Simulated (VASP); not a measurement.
# TlRu (P-6m2) in VASP: a series of runs

The runs below take TlRu through relaxation of cell and atoms, relaxation of the atoms, with PBE, LDA.

Program: VASP 6.6.1. These are calculated values, not measurements. Logs are shortened: lines on timing, memory, paths and dates and some standing lists are left out, and cuts for length are marked.

### 1 Starting point

It takes space group P-6m2 (No. 187, hexagonal). Conventional cell: a = 3.658 Å, b = 3.658 Å, c = 3.715 Å, α = 90.00°, β = 90.00°, γ = 120.00°. Tl (site symmetry -6m2) has 6 Ru at 2.81 Å as nearest neighbours. Ru (site symmetry -6m2) has 6 Tl at 2.81 Å as nearest neighbours.

The cell was built by a generator and needn't be a form met in nature.

### 2 Relaxation of cell and atoms, PBE

The input, INCAR:

```
SYSTEM = TlRu
PREC = Accurate
ENCUT = 600
EDIFF = 1E-6
ISMEAR = 1
SIGMA = 0.1
LREAL = .False.
LASPH = .True.
NELM = 80
ALGO = Normal
ISIF = 3
LWAVE = .False.
LCHARG = .False.
GGA = PE
IBRION = 2
NSW = 40
EDIFFG = -0.02
```

The input, KPOINTS:

```
Automatic mesh
0
Gamma
  8 8 7
  0 0 0
```

The input, POSCAR:

```
TlRu
1.0
    3.6584518000      0.0000000000      0.0000000000
   -1.8292259000      3.1683122000      0.0000000000
    0.0000000000      0.0000000000      3.7152154200
Tl Ru
1 1
Direct
    0.0000000000      0.0000000000      0.5000000000
    0.6666666700      0.3333333300      0.0000000000
```

Potentials or basis: VASP PAW PBE potentials, release 64 (Tl_d, Ru_pv).

Run with:

```console
$ cat potpaw_PBE.64/Tl_d/POTCAR potpaw_PBE.64/Ru_pv/POTCAR > POTCAR
$ mpirun -np 1 vasp_std > vasp.out
```

OUTCAR:

```text
SYSTEM = TlRu
   PREC = Accurate
   ENCUT = 600
   EDIFF = 1E-6
   ISMEAR = 1
   LREAL = .False.
   LASPH = .True.
   NELM = 80
   ISIF = 3
   GGA = PE
   IBRION = 2
   NSW = 40
   EDIFFG = -0.02

 ion  position               nearest neighbor table
   1  0.000  0.000  0.500-   2 2.81   2 2.81   2 2.81   2 2.81   2 2.81   2 2.81
   2  0.667  0.333  0.000-   1 2.81   1 2.81   1 2.81   1 2.81   1 2.81   1 2.81

  LATTYP: Found a hexagonal cell.
 ALAT       =     3.6584518000
 C/A-ratio  =     1.0155157490

  Lattice vectors:

 A1 = (   3.6584518000,   0.0000000000,   0.0000000000)
 A2 = (  -1.8292259000,   3.1683122000,   0.0000000000)
 A3 = (   0.0000000000,   0.0000000000,   3.7152154200)

Analysis of symmetry for initial positions (statically):
=====================================================================
 Subroutine PRICEL returns:
 Original cell was already a primitive cell.

 Routine SETGRP: Setting up the symmetry group for a
 hexagonal supercell.

 Subroutine GETGRP returns: Found 12 space group operations
 (whereof 12 operations were pure point group operations)
 out of a pool of 24 trial point group operations.

The static configuration has the point symmetry D_3h.

Analysis of symmetry for dynamics (positions and initial velocities):
=====================================================================
 Subroutine PRICEL returns:
 Original cell was already a primitive cell.

 Routine SETGRP: Setting up the symmetry group for a
 hexagonal supercell.

 Subroutine GETGRP returns: Found 12 space group operations
 (whereof 12 operations were pure point group operations)
 out of a pool of 24 trial point group operations.

The dynamic configuration has the point symmetry D_3h.

 Subroutine INISYM returns: Found 12 space group operations
 (whereof 12 operations are pure point group operations),
 and found     1 'primitive' translations

----------------------------------------------------------------------------------------

                                     Primitive cell

  volume of cell :      43.0635

  direct lattice vectors                    reciprocal lattice vectors
     3.658451800  0.000000000  0.000000000     0.273339668  0.157812731  0.000000000
    -1.829225900  3.168312200  0.000000000     0.000000000  0.315625461  0.000000000
     0.000000000  0.000000000  3.715215420     0.000000000  0.000000000  0.269163396

  length of vectors
     3.658451800  3.658451802  3.715215420     0.315625462  0.315625461  0.269163396

  position of ions in fractional coordinates (direct lattice)
     0.000000000  0.000000000  0.500000000
     0.666666670  0.333333330  0.000000000

  ion indices of the primitive-cell ions
   primitive index   ion index
                 1           1
                 2           2

----------------------------------------------------------------------------------------

 KPOINTS: Automatic mesh

Automatic generation of k-mesh.
 Grid dimensions read from file:
 generate k-points for:    8    8    7

 Generating k-lattice:

  Cartesian coordinates                     Fractional coordinates (reciprocal lattice)
     0.034167458  0.019726591  0.000000000     0.125000000  0.000000000  0.000000000
     0.000000000  0.039453183  0.000000000     0.000000000  0.125000000  0.000000000
     0.000000000  0.000000000  0.038451914     0.000000000  0.000000000  0.142857143

  Length of vectors
     0.039453183  0.039453183  0.038451914

  Shift w.r.t. Gamma in fractional coordinates (k-lattice)
     0.000000000  0.000000000  0.000000000

 Subroutine IBZKPT returns following result:
 ===========================================

 Found     40 irreducible k-points:

 Following reciprocal coordinates:
            Coordinates               Weight
  0.000000  0.000000  0.000000      1.000000
  0.125000  0.000000  0.000000      6.000000
  0.250000  0.000000  0.000000      6.000000
  0.375000  0.000000  0.000000      6.000000
  0.500000  0.000000  0.000000      3.000000
  0.125000  0.125000  0.000000      6.000000
[... 16 lines left out ...]
  0.250000  0.000000  0.285714     12.000000
  0.375000  0.000000  0.285714     12.000000
 [... further k-points ...]
   k-points           NKPTS =     40   k-points in BZ     NKDIM =     40   number of bands    NBANDS=     17
   number of dos      NEDOS =    301   number of ions     NIONS =      2
   total plane-waves  NPLWV =  27000
   dimension x,y,z NGX =    30 NGY =   30 NGZ =   30
   dimension x,y,z NGXF=    60 NGYF=   60 NGZF=   60
   ions per type =               1   1
   NGX,Y,Z   is equivalent  to a cutoff of  13.63, 13.63, 13.42 a.u.
   NGXF,Y,Z  is equivalent  to a cutoff of  27.26, 27.26, 26.85 a.u.
 SYSTEM =  TlRu
   PREC   = accura    normal or accurate (medium, high low for compatibility)
   ISTART =      0    job   : 0-new  1-cont  2-samecut
   ICHARG =      2    charge: 1-file 2-atom 10-const
   ISPIN  =      1    spin polarized calculation?
   LNONCOLLINEAR =      F non collinear calculations
   LSORBIT =      F    spin-orbit coupling
   LASPH  =      T    aspherical Exc in radial PAW
   ENCUT  =  600.0 eV  44.10 Ry    6.64 a.u.   7.31  7.31  7.42*2*pi/ulx,y,z
   NELM   =     80;   NELMIN=  2; NELMDL= -5     # of ELM steps
   EDIFF  = 0.1E-05   stopping-criterion for ELM
   LREAL  =      F    real-space projection
   EDIFFG = -.2E-01   stopping-criterion for IOM
   NSW    =     40    number of steps for IOM
   IBRION =      2    ionic relax: 0-MD 1-quasi-New 2-CG
   NFREE  =      1    steps in history (QN), initial steepest desc. (CG)
   ISIF   =      3    stress and relaxation
   ISYM   =      2    0-nonsym 1-usesym 2-fastsym
   POTIM  = 0.5000    time-step for ionic-motion
   TEBEG  =    0.0;   TEEND  =   0.0 temperature during run
   PSTRESS=    0.0 pullay stress
   NELECT =      27.0000    total number of electrons
   NUPDOWN=      -1.0000    fix difference up-down
   EMIN   =  10.00;   EMAX   =-10.00  energy-range for DOS
   EFERMI =   0.00;   METHOD = LEGACY
   ISMEAR =     1;   SIGMA  =   0.10  broadening in eV -4-tet -1-fermi 0-gaus
   EFERMI_NEDOS =   21; number of points for ismear=-14 and -15
   IALGO  =     38    algorithm
   IMIX   =      4    mixing-type and parameters
     AMIX     =   0.40;   BMIX     =  1.00
     AMIX_MAG =   1.60;   BMIX_MAG =  1.00
  volume/ion in A,a.u.               =      21.53       145.30
  Fermi-wavevector in a.u.,A,eV,Ry     =   1.401177  2.647840 26.712275  1.963297
  Thomas-Fermi vector in A             =   2.524064
   LORBIT       =      0    0 simple, 1 ext, 2 COOP (PROOUT), +10 PAW based schemes
   GGA     = PE    functional components
   LHFCALC =     F    Hartree Fock is set to
   AEXX    =    0.0000 exact exchange contribution
   IVDW    =     0    specifies the selected vdW correction
   LEPSILON=     F    determine dielectric tensor
   LRPA    =     F    only Hartree local field effects (RPA)
 conjugate gradient relaxation of ions
 non-spin polarized calculation
 Methfessel and Paxton  Order N= 1 SIGMA  =   0.10
  energy-cutoff  :      600.00
  volume of cell :       43.06
 maximum number of plane-waves:      1509
 NGX is ok and might be reduce to    30
   NGX = 15   NGY = 15   NGZ = 15

--------------------------------------- Ionic step        1  -------------------------------------------

 number of electron      26.9999994 magnetization

 Free energy of the ion-electron system (eV)
  ---------------------------------------------------
  ext. energy  EPLUGINS =         0.00000000
  ---------------------------------------------------
  free energy    TOTEN  =        -9.58703000 eV

  energy without entropy =       -9.58497651  energy(sigma->0) =       -9.58634551

------------------------ aborting loop because EDIFF is reached ----------------------------------------

  FORCE on cell =-STRESS in cart. coord.  units (eV):
  Direction    XX          YY          ZZ          XY          YZ          ZX
  --------------------------------------------------------------------------------------
  -------------------------------------------------------------------------------------
  Total       -2.0217525     -2.0217525     -0.8769311      0.0000000      0.0000000      0.0000000
  in kB      -75.2192972    -75.2192973    -32.6262181      0.0000000      0.0000000      0.0000000
  external PRESSURE =     -61.0216042 kB  Pullay stress =       0.0000000 kB
[... 89 lines left out ...]
  FREE ENERGIE OF THE ION-ELECTRON SYSTEM (eV)
  ---------------------------------------------------
  free  energy   TOTEN  =        -9.6575706421 eV

  energy  without entropy=       -9.6549958973  energy(sigma->0) =       -9.65671239

 E-fermi :  10.0732     XC(G=0): -12.5177

 val. band max:        9.9604178478   @ k =   0.3750   0.0000   0.4286
 cond. band min:      10.0891003837   @ k =   0.3750   0.1250   0.4286
 fundamental gap:      0.1286825359
 Fermi energy:        10.0732480033

 k-point     1 :       0.0000    0.0000    0.0000
  band No.  band energies     occupation
      1     -31.9506      2.00000
      2     -31.9506      2.00000
      3     -31.8083      2.00000
      4      -2.0687      2.00000
      5      -1.6033      2.00000
      6      -1.6033      2.00000
[... 457 lines left out ...]
      4      -2.1313      2.00000
      5      -1.6724      2.00000
      6      -1.1582      2.00000
[... 9 lines left out ...]
     16      13.2390      0.00000
     17      18.0384      0.00000

 [... further k-points ...]

[... ionic steps 4 to 12 ...]

--------------------------------------- Ionic step       13  -------------------------------------------

 number of electron      26.9999998 magnetization

------------------------ aborting loop because EDIFF is reached ----------------------------------------
[... 67 lines left out ...]
--------------------------------------- Ionic step       15  -------------------------------------------

 number of electron      27.0000000 magnetization

 Free energy of the ion-electron system (eV)
  ---------------------------------------------------
  ext. energy  EPLUGINS =         0.00000000
  ---------------------------------------------------
  free energy    TOTEN  =       -10.03702690 eV

  energy without entropy =      -10.03851350  energy(sigma->0) =      -10.03752243

 E-fermi :   9.6879     XC(G=0): -12.3711

 val. band max:        9.6127281328   @ k =   0.0000   0.0000   0.0000
 cond. band min:       9.6996705497   @ k =   0.3750   0.1250   0.4286
 fundamental gap:      0.0869424169
 Fermi energy:         9.6878883910

 k-point     1 :       0.0000    0.0000    0.0000
  band No.  band energies     occupation
      1     -32.3045      2.00000
      2     -32.3045      2.00000
      3     -32.1557      2.00000
      4      -2.3466      2.00000
      5      -1.9296      2.00000
      6      -1.9296      2.00000
[... 457 lines left out ...]
      4      -2.4290      2.00000
      5      -1.9775      2.00000
      6      -1.4852      2.00000
[... 9 lines left out ...]
     16      12.7146      0.00000
     17      17.4837      0.00000

 [... further k-points ...]

------------------------ aborting loop because EDIFF is reached ----------------------------------------

  FORCE on cell =-STRESS in cart. coord.  units (eV):
  Direction    XX          YY          ZZ          XY          YZ          ZX
  --------------------------------------------------------------------------------------
  -------------------------------------------------------------------------------------
  Total        0.0044058      0.0044058      0.0313501     -0.0000000      0.0000000      0.0000000
  in kB        0.1904601      0.1904601      1.3552564     -0.0000000      0.0000000      0.0000000
  external PRESSURE =       0.5787255 kB  Pullay stress =       0.0000000 kB
[... 17 lines left out ...]
  FREE ENERGIE OF THE ION-ELECTRON SYSTEM (eV)
  ---------------------------------------------------
  free  energy   TOTEN  =       -10.0370268965 eV

  energy  without entropy=      -10.0385134988  energy(sigma->0) =      -10.03752243

 reached required accuracy - stopping structural energy minimisation
```

Run time: 3.7 min. Hardware: 1 thread of AMD EPYC 7R13 (Zen 3), shared host; peak memory 0.18 GiB.

What came out:

| Property | Result |
| --- | --- |
| Free energy | -10.0370 eV |
| Relaxed volume | 18.53 Å³/atom |
| Relaxed cell | a = 3.132 Å, b = 3.132 Å, c = 4.362 Å, α = 90.00°, β = 90.00°, γ = 120.00° |
| Space group after relaxing (to 0.05 Å) | P-6m2 (No. 187) |
| Energy gained by relaxing | 225.0 meV/atom |
| Ionic steps | 15 |
| Pressure after relaxing | 0.1 GPa |
| Band gap on the k mesh | none (metal or under the smearing width) |

Stress tensor (GPa, compression positive):
```
0.02 0.00 0.00
0.00 0.02 0.00
0.00 0.00 0.14
```

Step by step:
| step | energy change (eV) | largest force (eV/Å) | pressure (GPa) | volume (Å³) |
| --- | --- | --- | --- | --- |
| 1 | 0.0000 | 0.0000 | -6.10 | 43.06 |
| 2 | -0.0400 | 0.0000 | 7.31 | 38.14 |
| 3 | -0.0705 | 0.0000 | 1.15 | 39.97 |
| 4 | -0.1355 | 0.0000 | 1.01 | 39.47 |
| 5 | -0.3574 | 0.0000 | 1.69 | 37.63 |
| 6 | 0.1533 | 0.0000 | 22.21 | 32.75 |
| 7 | -0.4180 | 0.0000 | 2.85 | 36.79 |
| 8 | -0.4097 | 0.0000 | 6.35 | 35.40 |
| 9 | -0.4357 | 0.0000 | 4.18 | 36.12 |
| 10 | -0.3614 | 0.0000 | -7.49 | 39.29 |
| 11 | -0.4494 | 0.0000 | 0.19 | 36.99 |
| 12 | -0.4495 | 0.0000 | 0.35 | 36.95 |
| 13 | -0.4495 | 0.0000 | 0.41 | 36.93 |
| 14 | -0.4500 | 0.0000 | 0.00 | 37.10 |
| 15 | -0.4500 | 0.0000 | 0.06 | 37.06 |

Final structure:
```cif
data_structure
_symmetry_space_group_name_H-M 'P 1'
_symmetry_Int_Tables_number 1
_cell_length_a 3.1322
_cell_length_b 3.1322
_cell_length_c 4.3620
_cell_angle_alpha 90.000
_cell_angle_beta 90.000
_cell_angle_gamma 120.000
_cell_volume 37.06
loop_
_atom_site_label
_atom_site_type_symbol
_atom_site_fract_x
_atom_site_fract_y
_atom_site_fract_z
_atom_site_occupancy
Tl1 Tl 0.00000 0.00000 0.50000 1
Ru1 Ru 0.66667 0.33333 0.00000 1
```

Levels at points of the mesh, in eV from the Fermi level:
| k point | band 9 | band 10 | band 11 | band 12 | band 13 | band 14 | band 15 | band 16 | band 17 |
| --- | --- | --- | --- | --- | --- | --- | --- | --- | --- |
| (0.00, 0.00, 0.00) | -10.34 | -2.74 | -1.36 | -1.36 | -0.49 | -0.08 | -0.08 | 4.77 | 12.11 |
| (0.50, 0.00, 0.00) | -5.20 | -3.92 | -2.66 | -2.21 | -0.18 | 0.78 | 2.11 | 6.12 | 6.24 |

### 3 Relaxation of the atoms, LDA

The input, INCAR:

```
SYSTEM = TlRu
PREC = Accurate
ENCUT = 520
EDIFF = 1E-6
ISMEAR = 1
SIGMA = 0.1
LREAL = .False.
LASPH = .True.
NELM = 80
ALGO = Normal
ISIF = 2
LWAVE = .False.
LCHARG = .False.
GGA = CA
IBRION = 2
NSW = 40
EDIFFG = -0.005
```

KPOINTS is that of step 2.

POSCAR is that of step 2.

Potentials or basis: VASP PAW LDA potentials, release 64 (Tl_d, Ru_pv).

Run with:

```console
$ cat potpaw_LDA.64/Tl_d/POTCAR potpaw_LDA.64/Ru_pv/POTCAR > POTCAR
$ mpirun -np 1 vasp_std > vasp.out
```

It took 15 s on 1 thread of AMD EPYC 7R13 (Zen 3), shared host; peak memory 0.13 GiB.

It converged, with:

| Quantity | Value |
| --- | --- |
| Free energy | -11.5898 eV |
| Pressure after relaxing | -14.2 GPa |
| Band gap on the k mesh | none (metal or under the smearing width) |

Stress tensor (GPa, compression positive):
```
-15.00   0.00   0.00
  0.00 -15.00   0.00
  0.00   0.00 -12.57
```

Final structure:
```
CELL_PARAMETERS angstrom
3.65845 0.00000 0.00000
-1.82923 3.16831 0.00000
0.00000 0.00000 3.71522
ATOMIC_POSITIONS crystal
Tl 0.00000 0.00000 0.50000
Ru 0.66667 0.33333 0.00000
```

Levels at points of the mesh, in eV from the Fermi level:
| k point | band 11 | band 12 | band 13 | band 14 | band 15 | band 16 | band 17 |
| --- | --- | --- | --- | --- | --- | --- | --- |
| (0.00, 0.00, 0.00) | -1.35 | -1.35 | -0.21 | -0.21 | 3.33 | 7.64 | 8.27 |
| (0.50, 0.00, 0.00) | -1.37 | -1.31 | -0.09 | 0.01 | 0.96 | 3.64 | 8.26 |

Caveat: the relaxation stopped at its first step, so nothing moved. The run has no spin-orbit coupling, so splittings on Tl are missing.
